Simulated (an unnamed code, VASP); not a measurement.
## Pt (321) in two plane-wave programs

Aim: how closely do two programs agree when they are given the same cell, functional and k mesh? The cell is taken from a series of runs on this material, whose earlier steps may have relaxed, scaled, displaced or heated it; both programs get it as it stands.

Calculated with the unnamed code; plane waves, with VASP 6.6.1 beside it; PBE.

### 1. Set-up

The cell holds 24 atoms: 24 Pt. Its edges and angles: a = 4.801 Å, b = 6.198 Å, c = 28.048 Å, α = 90.0°, β = 90.0°, γ = 105.0°. Vacuum lies along c.

### 2. The unnamed code: single point, PBE

The unnamed code runs on its default PAW (the set named soft_2) files.

With cell and atoms fixed, the geometry can't cause a difference; cores, projectors, grids and the points listed under the comparison can.

The input, input.yaml:

```yaml
crystal:
  lattice:
    - [4.8009998959, 0.0, 0.0]
    - [-1.6003332986, 5.9878989081, 0.0]
    - [0.0, 0.0, 28.0481367854]
  atoms:
    - { symbol: Pt, position: [0.8571428571, 0.5714285714, 0.285223937] }
    - { symbol: Pt, position: [0.2857142857, 0.3571428571, 0.3039001164] }
    - { symbol: Pt, position: [0.7142857143, 0.1428571429, 0.3225762958] }
    - { symbol: Pt, position: [0.1428571429, 0.9285714286, 0.3412524752] }
    - { symbol: Pt, position: [0.5714285714, 0.7142857143, 0.3599286546] }
    - { symbol: Pt, position: [0.0, 0.5, 0.378604834] }
    - { symbol: Pt, position: [0.4285714286, 0.2857142857, 0.3972810134] }
    - { symbol: Pt, position: [0.8571428571, 0.0714285714, 0.4159571927] }
    - { symbol: Pt, position: [0.2857142857, 0.8571428571, 0.4346333721] }
    - { symbol: Pt, position: [0.7142857143, 0.6428571429, 0.4533095515] }
    - { symbol: Pt, position: [0.1428571429, 0.4285714286, 0.4719857309] }
    - { symbol: Pt, position: [0.5714285714, 0.2142857143, 0.4906619103] }
    - { symbol: Pt, position: [0.0, 0.0, 0.5093380897] }
    - { symbol: Pt, position: [0.4285714286, 0.7857142857, 0.5280142691] }
    - { symbol: Pt, position: [0.8571428571, 0.5714285714, 0.5466904485] }
    - { symbol: Pt, position: [0.2857142857, 0.3571428571, 0.5653666279] }
    - { symbol: Pt, position: [0.7142857143, 0.1428571429, 0.5840428073] }
    - { symbol: Pt, position: [0.1428571429, 0.9285714286, 0.6027189866] }
    - { symbol: Pt, position: [0.5714285714, 0.7142857143, 0.621395166] }
    - { symbol: Pt, position: [0.0, 0.5, 0.6400713454] }
    - { symbol: Pt, position: [0.4285714286, 0.2857142857, 0.6587475248] }
    - { symbol: Pt, position: [0.8571428571, 0.0714285714, 0.6774237042] }
    - { symbol: Pt, position: [0.2857142857, 0.8571428571, 0.6960998836] }
    - { symbol: Pt, position: [0.7142857143, 0.6428571429, 0.714776063] }
hamiltonian:
  xc: pbe
kpoints:
  mp_grid: { grid: [8, 6, 1] }
scf:
  occupations: { method: methfessel_paxton, width: 0.1 }
  convergence: { dr2_threshold: 1.0e-09 }
efield:
  axis: 3
  dipole_correction: true
basis:
  ecutwfc: "600 eV"
output:
  write_potential: true
  write_density: true
  volumetric_format: npy
```

On the command line:

```bash
$ dft run input.yaml --threads 8 --pin off --max-ram 24576MiB --backend cpu --events-out ev --progress --plain --runs-dir out
```

Numbers of over 12 decimals in the logs are rounded to 6 here.

Log:

```text
Engine: dft, x86_64-unknown-linux-gnu
Pseudopotentials: kind: paw
Pseudopotential: Pt, paw, valence charge 18, recommended cutoff 420 eV (normal), Pt.paw
Functional definition: PBE
  parameter kappa = 0.804
  parameter beta = 0.066725
  exchange = pbe_x(kappa = kappa, mu = beta*pi^2/3)
  correlation = pbe_c(beta = beta)
Crystal: 24 atoms, lattice volume = 806.325 Å³
Basis set: ecut = 600 eV, 26959 PW (Γ)
Bands: 260, of which v1, the nominal top of the filled ones, is band 216 counted from 1 (215 counted from 0)
Symmetry: 1 space group operations
k-points: 26 of 48 (time reversal used)
Non-local potential: Pt, projectors of the file, l = 0: 3, l = 1: 2, l = 2: 2, l = 3: 1
PAW form: soft (Blöchl's): semilocal exchange-correlation on the pseudo side does not see the compensation charge
PAW one-centre angular grid: Pt, 590 points (default); XC on 64 Gauss nodes
Initial density: superposition of atomic densities (neutral atoms: chi_scale 0, normalization atom), corrected by the library's trained network
Initial wavefunctions: pseudopotential atomic-orbital guess
Functional: x = pbe(κ = 0.804, μ = 0.219515), c = pbe(β = 0.066725)
SCF iter   1: F=—  HF=-300545.619503 eV  |F-HF|=—  |Δ(HF+E_count)|=         —  Δρ=1.50e-2  dr2=2.47e1  ethr=1.77e-3  p=-0.000 e·Å  D=-1.22e-12 V/Å  ΔV_dip=0.00 eV  dr2_dipole=2.39e-7  V_vac-E_F(+/−)=4.89/4.89 eV  ⟨swp⟩=7.6  Hψ=28208  notcnv=0  defer=441
efield: sawtooth ramp at fractional position 0.9500 (placed from the atoms, in the widest stretch of the axis that holds none; the zero of the levels goes with the place), width 0.1000; the density the first Hamiltonian is built on has a dipole p = -0.000 e·Å; the dipole correction subtracts the counter field D = -1.22e-12 V/Å, which shifts the + side's vacuum level by +0.00 eV against the − side's; the planar-averaged density in the ramp window peaks in size at 1.0e-5 e/Å³
preconditioner: auto → LDOS  [metal: Δε(μ)=0.003 eV  Ē_g=7.472 eV  σ=0.100 eV  W_gap=0.02  n_scr=200 (ndim 8)  ℏωp=20.3 eV  f_vac=0.501  D(μ)=54.29/eV (n_scr^D=592)  β→1.0]
SCF iter   2: F=—  HF=-300545.330917 eV  |F-HF|=—  |Δ(HF+E_count)|=   2.89e-1  S|Δr|=    0.00e0  Δρ=6.15e-3  dr2=1.86e0  ethr=1.77e-3  p=0.000 e·Å  D=4.90e-6 V/Å  ΔV_dip=-0.00 eV  dr2_dipole=3.57e-8  V_vac-E_F(+/−)=5.30/5.30 eV  ⟨swp⟩=1.0  Hψ=7774  notcnv=0  defer=546
SCF iter   3: F=—  HF=-300545.317095 eV  |F-HF|=—  |Δ(HF+E_count)|=   1.38e-2  S|Δr|=    0.00e0  Δρ=3.21e-3  dr2=3.42e-1  ethr=4.31e-4  p=-0.000 e·Å  D=-1.77e-5 V/Å  ΔV_dip=0.00 eV  dr2_dipole=1.37e-8  V_vac-E_F(+/−)=5.25/5.24 eV  ⟨swp⟩=1.8  Hψ=6256  notcnv=0  defer=654
SCF iter   4: F=—  HF=-300545.290520 eV  |F-HF|=—  |Δ(HF+E_count)|=   2.66e-2  S|Δr|=    0.00e0  Δρ=6.17e-4  dr2=7.79e-3  ethr=7.91e-5  p=0.000 e·Å  D=1.85e-6 V/Å  ΔV_dip=-0.00 eV  dr2_dipole=2.46e-7  V_vac-E_F(+/−)=5.33/5.33 eV  ⟨swp⟩=2.0  Hψ=8252  notcnv=0  defer=654
SCF iter   5: F=—  HF=-300545.290355 eV  |F-HF|=—  |Δ(HF+E_count)|=   1.65e-4  S|Δr|=    0.00e0  Δρ=3.41e-4  dr2=2.37e-3  ethr=1.80e-6  p=-0.000 e·Å  D=-2.31e-6 V/Å  ΔV_dip=0.00 eV  dr2_dipole=9.76e-10  V_vac-E_F(+/−)=5.32/5.32 eV  ⟨swp⟩=2.2  Hψ=9645  notcnv=0  defer=654
SCF iter   6: F=—  HF=-300545.290213 eV  |F-HF|=—  |Δ(HF+E_count)|=   1.42e-4  S|Δr|=    0.00e0  Δρ=1.76e-4  dr2=7.88e-4  ethr=5.49e-7  p=-0.000 e·Å  D=-7.37e-7 V/Å  ΔV_dip=0.00 eV  dr2_dipole=2.68e-9  V_vac-E_F(+/−)=5.32/5.32 eV  ⟨swp⟩=2.2  Hψ=8800  notcnv=0  defer=654
SCF iter   7: F=—  HF=-300545.290186 eV  |F-HF|=—  |Δ(HF+E_count)|=   2.67e-5  S|Δr|=    0.00e0  Δρ=8.80e-5  dr2=1.44e-4  ethr=1.82e-7  p=0.000 e·Å  D=5.44e-7 V/Å  ΔV_dip=-0.00 eV  dr2_dipole=2.26e-10  V_vac-E_F(+/−)=5.32/5.32 eV  ⟨swp⟩=2.2  Hψ=8430  notcnv=0  defer=654
SCF iter   8: F=—  HF=-300545.290183 eV  |F-HF|=—  |Δ(HF+E_count)|=   3.27e-6  S|Δr|=    0.00e0  Δρ=3.13e-5  dr2=2.21e-5  ethr=3.32e-8  p=-0.000 e·Å  D=-3.33e-7 V/Å  ΔV_dip=0.00 eV  dr2_dipole=2.85e-11  V_vac-E_F(+/−)=5.32/5.32 eV  ⟨swp⟩=2.0  Hψ=9059  notcnv=0  defer=654
SCF iter   9: F=—  HF=-300545.287705 eV  |F-HF|=—  |Δ(HF+E_count)|=   2.48e-3  S|Δr|=    0.00e0  Δρ=1.62e-5  dr2=4.62e-6  ethr=5.12e-9  p=0.000 e·Å  D=3.23e-7 V/Å  ΔV_dip=-0.00 eV  dr2_dipole=1.79e-10  V_vac-E_F(+/−)=5.32/5.32 eV  ⟨swp⟩=2.0  Hψ=9429  notcnv=0  defer=564
SCF iter  10: F=—  HF=-300545.287705 eV  |F-HF|=—  |Δ(HF+E_count)|=   8.69e-8  S|Δr|=    0.00e0  Δρ=9.48e-6  dr2=1.83e-6  ethr=1.07e-9  p=0.000 e·Å  D=1.92e-8 V/Å  ΔV_dip=-0.00 eV  dr2_dipole=2.58e-12  V_vac-E_F(+/−)=5.32/5.32 eV  ⟨swp⟩=2.0  Hψ=8864  notcnv=0  defer=564
SCF iter  11: F=—  HF=-300545.287705 eV  |F-HF|=—  |Δ(HF+E_count)|=   1.43e-7  S|Δr|=    0.00e0  Δρ=5.52e-6  dr2=6.20e-7  ethr=4.24e-10  p=0.000 e·Å  D=5.49e-8 V/Å  ΔV_dip=-0.00 eV  dr2_dipole=6.77e-13  V_vac-E_F(+/−)=5.32/5.32 eV  ⟨swp⟩=2.1  Hψ=7756  notcnv=0  defer=564
[...]
k-point 1: bands = [... 212 lower, 7.3846, 7.4213, 7.4515, 7.4755, 7.4882, 7.5222, 7.6157, 7.6783, ... 40 higher]
  k-point 2: bands = [... 212 lower, 7.3512, 7.4553, 7.4843, 7.5528, 7.5870, 7.6434, 7.6699, 7.6818, ... 40 higher]
  k-point 25: bands = [... 212 lower, 7.4453, 7.4505, 7.5236, 7.5345, 7.5348, 7.5521, 7.6941, 7.7532, ... 40 higher]
```

It took 3.8 min on 8 threads of AMD EPYC 7B13 (Zen 3), shared host; peak memory 16 GiB.

The column dr2 measures how far the density is from self-consistency, as an energy; F and HF (Harris–Foulkes) agree once it is small.

### 3. VASP: single point, PBE

The same cell, functional, mesh and smearing now go to VASP, with its own data sets.

Lines of VASP's logs that name or quote its potential files are left out.

The input, INCAR:

```
SYSTEM = Pt
PREC = Accurate
ENCUT = 400
EDIFF = 1E-06
NELM = 120
ISMEAR = 1
SIGMA = 0.1
LREAL = .FALSE.
ALGO = Normal
GGA = PE
NBANDS = 148
LASPH = .TRUE.
LORBIT = 11
LWAVE = .FALSE.
LCHARG = .FALSE.
ISIF = 2
LDIPOL = .TRUE.
IDIPOL = 3
DIPOL = 0.5 0.5 0.5
LVHAR = .TRUE.
GGA_COMPAT = .FALSE.
NELMDL = -8
KPAR = 4
```

The input, POSCAR:

```
Pt
1.0
    4.8009998959      0.0000000000      0.0000000000
   -1.6003332986      5.9878989081      0.0000000000
    0.0000000000      0.0000000000     28.0481367854
Pt
24
Direct
    0.8571428571      0.5714285714      0.2852239370
    0.2857142857      0.3571428571      0.3039001164
    0.7142857143      0.1428571429      0.3225762958
    0.1428571428      0.9285714286      0.3412524752
    0.5714285714      0.7142857143      0.3599286546
    0.0000000000      0.5000000000      0.3786048340
    0.4285714286      0.2857142857      0.3972810134
    0.8571428571      0.0714285714      0.4159571927
    0.2857142857      0.8571428571      0.4346333721
    0.7142857143      0.6428571429      0.4533095515
    0.1428571428      0.4285714286      0.4719857309
    0.5714285714      0.2142857143      0.4906619103
    0.0000000000      1.0000000000      0.5093380897
    0.4285714286      0.7857142857      0.5280142691
    0.8571428571      0.5714285714      0.5466904485
    0.2857142857      0.3571428571      0.5653666279
    0.7142857143      0.1428571429      0.5840428073
    0.1428571428      0.9285714286      0.6027189866
    0.5714285714      0.7142857143      0.6213951660
    0.0000000000      0.5000000000      0.6400713454
    0.4285714286      0.2857142857      0.6587475248
    0.8571428571      0.0714285714      0.6774237042
    0.2857142857      0.8571428571      0.6960998836
    0.7142857143      0.6428571429      0.7147760630
```

The input, KPOINTS:

```
Automatic mesh
0
Gamma
8 6 1
0 0 0
```

PAW data sets: Pt (PBE family, release 64).

On the command line:

```bash
$ mpirun -np 4 vasp_std
```

Log:

```text
[banner, memory and clock lines left out]
running    4 mpi-ranks, on    1 nodes
 distrk:  each k-point on    1 cores,    4 groups
 distr:  one band on    1 cores,    1 groups

 POSCAR found type information on POSCAR Pt
 POSCAR found :  1 types and      24 ions
|                                                                             |
|               ----> ADVICE to this user running VASP <----                  |
|                                                                             |
|     You have a (more or less) 'large supercell' and for larger cells it     |
|     might be more efficient to use real-space projection operators.         |
|     Therefore, try LREAL= Auto in the INCAR file.                           |
|     Mind: For very accurate calculation, you might also keep the            |
|     reciprocal projection scheme (i.e. LREAL=.FALSE.).                      |
|                                                                             |

 LDA part: xc-table for (Slater+PW92), standard interpolation
 POSCAR, INCAR and KPOINTS ok, starting setup
 FFT: planning ... GRIDC
 FFT: planning ... GRID_SOFT
 FFT: planning ... GRID
 WAVECAR not read
 entering main loop
       N       E                     dE             d eps       ncg     rms          rms(c)
DAV:   1     0.144551208219E+04    0.14455E+04   -0.96882E+04  7712   0.116E+03
DAV:   2    -0.547867729357E+02   -0.15003E+04   -0.13813E+04  8960   0.272E+02
DAV:   3    -0.145248981568E+03   -0.90462E+02   -0.81548E+02  9008   0.606E+01
DAV:   4    -0.148456841047E+03   -0.32079E+01   -0.31284E+01  9880   0.110E+01
DAV:   5    -0.148540016866E+03   -0.83176E-01   -0.83001E-01  9400   0.180E+00
DAV:   6    -0.148543485795E+03   -0.34689E-02   -0.34680E-02 10116   0.354E-01
DAV:   7    -0.148543605390E+03   -0.11960E-03   -0.11957E-03  9552   0.628E-02
DAV:   8    -0.148543610771E+03   -0.53811E-05   -0.53802E-05  9244   0.124E-02    0.560E+01
DAV:   9    -0.161363075675E+03   -0.12819E+02   -0.36796E+01  8456   0.322E+01    0.617E+01
DAV:  10    -0.150832781962E+03    0.10530E+02   -0.30442E+01  9032   0.389E+01    0.335E+01
DAV:  11    -0.161760994402E+03   -0.10928E+02   -0.30322E+01  8232   0.357E+01    0.402E+01
DAV:  12    -0.144698197422E+03    0.17063E+02   -0.11354E+01  7972   0.194E+01    0.169E+01
DAV:  13    -0.142494038427E+03    0.22042E+01   -0.17724E+01  8220   0.227E+01    0.192E+01
DAV:  14    -0.139772983603E+03    0.27211E+01   -0.40948E+00  8004   0.102E+01    0.883E+00
[...]
DAV:  33    -0.139314981472E+03   -0.23004E-04   -0.24159E-06  5864   0.493E-03    0.571E-03
DAV:  34    -0.139314988160E+03   -0.66885E-05   -0.38599E-07  5252   0.207E-03    0.422E-03
DAV:  35    -0.139314995525E+03   -0.73643E-05   -0.46584E-07  5140   0.174E-03    0.362E-03
DAV:  36    -0.139315002642E+03   -0.71172E-05   -0.30232E-07  5088   0.225E-03    0.127E-03
DAV:  37    -0.139315007137E+03   -0.44955E-05   -0.11226E-07  4868   0.897E-04    0.831E-04
DAV:  38    -0.139315010733E+03   -0.35952E-05   -0.64204E-08  4948   0.572E-04    0.929E-04
DAV:  39    -0.139315017900E+03   -0.71674E-05   -0.20824E-07  4980   0.944E-04    0.101E-03
DAV:  40    -0.139315018664E+03   -0.76374E-06   -0.41405E-08  4820   0.487E-04
   1 F= -.13931502E+03 E0= -.13931123E+03  d E =-.113644E-01
```

(Continued in part 2 of 2.)

[Lines on the potential files, build, host, timing and source positions are cut from VASP's logs without a mark.]

[Logs are printed without paths, hosts, clocks, repeated set-up lines and the standing remarks that a program may print on its own settings, such as how far it seeks lower states.]

[Hosts, paths, dates, database ids (printed as entryN), source tags and the programs' standing remarks are cut or masked in the printed files.]

[VASP runs that did not converge can be left out without a line of their own.]
